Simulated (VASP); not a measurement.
These are PBE GGA, VASP's PBE PAW potentials (set 64) (plane waves; VASP) values and carry that method's errors.

VASP input:

**INCAR**
```
SYSTEM = PbSe
PREC = Accurate; ENCUT = 480; LREAL = F
LASPH = T
EDIFF = 1E-7; NELM = 100; ALGO = Normal
LMAXMIX = 4
ISMEAR = 0; SIGMA = 0.05
GGA = PE
IBRION = 2; NSW = 30; ISIF = 2
EDIFFG = -0.01
LWAVE = F; LCHARG = F
```

### POSCAR
```
PbSe
1.0
 -0.0155316769   3.1063353721   3.1063353721
  3.0908036952   0.0000000000   3.0908036952
  3.1063353721   3.1063353721  -0.0155316769
Pb Se
1 1
Cartesian
  0.0000000000   0.0000000000   0.0000000000
  3.0908036952   3.1063353721   3.0908036952
```

KPOINTS:
```
Automatic mesh
0
Gamma
8 8 8
0 0 0
```

POTCAR, in this order: Pb_d Se (PBE.64 set). Program: vasp_std.

What VASP printed:

File OUTCAR:
```
 ion  position               nearest neighbor table
   1  0.000  0.000  0.000-   2 3.11   2 3.11   2 3.11   2 3.11   2 3.11   2 3.11
   2  0.500  0.500  0.500-   1 3.11   1 3.11   1 3.11   1 3.11   1 3.11   1 3.11
  LATTYP: Found a body centered orthorhombic cell.
 ALAT       =     4.3710565044
 B/A-ratio  =     1.0100502513
 C/A-ratio  =     1.4213201632
 Subroutine PRICEL returns:
 Original cell was already a primitive cell.
 Subroutine GETGRP returns: Found  8 space group operations
The static configuration has the point symmetry D_2h.
The dynamic configuration has the point symmetry D_2h.
 Subroutine INISYM returns: Found  8 space group operations
 Subroutine IBZKPT returns following result:
 Found     95 irreducible k-points:

 Following reciprocal coordinates:
            Coordinates               Weight
  0.000000  0.000000  0.000000      1.000000
  0.125000  0.000000  0.000000      4.000000
  0.250000  0.000000  0.000000      4.000000
  0.375000  0.000000  0.000000      4.000000
  0.500000  0.000000  0.000000      2.000000
  0.000000  0.125000  0.000000      4.000000
  0.125000  0.125000  0.000000      4.000000
  0.250000  0.125000  0.000000      8.000000
  0.375000  0.125000 -0.000000      8.000000
  0.500000  0.125000  0.000000      8.000000
 -0.375000  0.125000  0.000000      8.000000
 -0.250000  0.125000  0.000000      8.000000
 -0.125000  0.125000 -0.000000      8.000000
  0.000000  0.250000  0.000000      4.000000
  0.125000  0.250000  0.000000      8.000000
  0.250000  0.250000  0.000000      4.000000
  0.375000  0.250000  0.000000      8.000000
  0.500000  0.250000  0.000000      8.000000
 -0.375000  0.250000  0.000000      8.000000
 -0.250000  0.250000 -0.000000      8.000000
 -0.125000  0.250000 -0.000000      8.000000
  0.000000  0.375000  0.000000      4.000000
...
```

**OSZICAR**
```
       N       E                     dE             d eps       ncg     rms          rms(c)
DAV:   1     0.154723869595E+03    0.15472E+03   -0.92235E+03  2666   0.135E+03
DAV:   2     0.382320983638E+01   -0.15090E+03   -0.14737E+03  2840   0.340E+02
DAV:   3    -0.823344583231E+01   -0.12057E+02   -0.11799E+02  3500   0.102E+02
DAV:   4    -0.850875671070E+01   -0.27531E+00   -0.27518E+00  2890   0.191E+01
DAV:   5    -0.851831711914E+01   -0.95604E-02   -0.95603E-02  3504   0.342E+00    0.271E+00
DAV:   6    -0.819923702324E+01    0.31908E+00   -0.87131E-01  3842   0.708E+00    0.148E+00
DAV:   7    -0.819519272567E+01    0.40443E-02   -0.13272E-01  2944   0.200E+00    0.838E-01
DAV:   8    -0.819888483490E+01   -0.36921E-02   -0.14704E-02  2876   0.156E+00    0.173E-01
DAV:   9    -0.819838100328E+01    0.50383E-03   -0.27392E-03  4070   0.580E-01    0.626E-02
DAV:  10    -0.819847734847E+01   -0.96345E-04   -0.23846E-04  2888   0.124E-01    0.209E-02
DAV:  11    -0.819848382073E+01   -0.64723E-05   -0.72666E-05  3290   0.981E-02    0.556E-03
DAV:  12    -0.819848412094E+01   -0.30021E-06   -0.43079E-06  3362   0.164E-02    0.224E-03
DAV:  13    -0.819848413185E+01   -0.10916E-07   -0.51564E-07  2876   0.521E-03
   1 F= -.81984841E+01 E0= -.81984841E+01  d E =-.819848E+01
```

### OUTCAR
```
------------------------ aborting loop because EDIFF is reached ----------------------------------------
  FORCE on cell =-STRESS in cart. coord.  units (eV):
  Direction    XX          YY          ZZ          XY          YZ          ZX
  --------------------------------------------------------------------------------------
  Total        0.0389072      0.0380231      0.0389072      0.0000000      0.0000000      0.0646771
  in kB        1.0398636      1.0162346      1.0398636      0.0000000      0.0000000      1.7286100
  external PRESSURE =       1.0319873 kB  Pullay stress =       0.0000000 kB
  volume of cell :       59.95
      direct lattice vectors                 reciprocal lattice vectors
    -0.015531677  3.106335372  3.106335372    -0.160160568  0.160961371  0.160160568
     3.090803695  0.000000000  3.090803695     0.161770222 -0.160961371  0.161770222
     3.106335372  3.106335372 -0.015531677     0.160160568  0.160961371 -0.160160568
  FREE ENERGIE OF THE ION-ELECTRON SYSTEM (eV)
  ---------------------------------------------------
  free  energy   TOTEN  =        -8.1984841319 eV

  energy  without entropy=       -8.1984841318  energy(sigma->0) =       -8.19848413

 reached required accuracy - stopping structural energy minimisation
```
(Selected blocks of OUTCAR.)

The compound is PbSe in the rock salt structure. This cell was strained or had an atom moved on purpose.
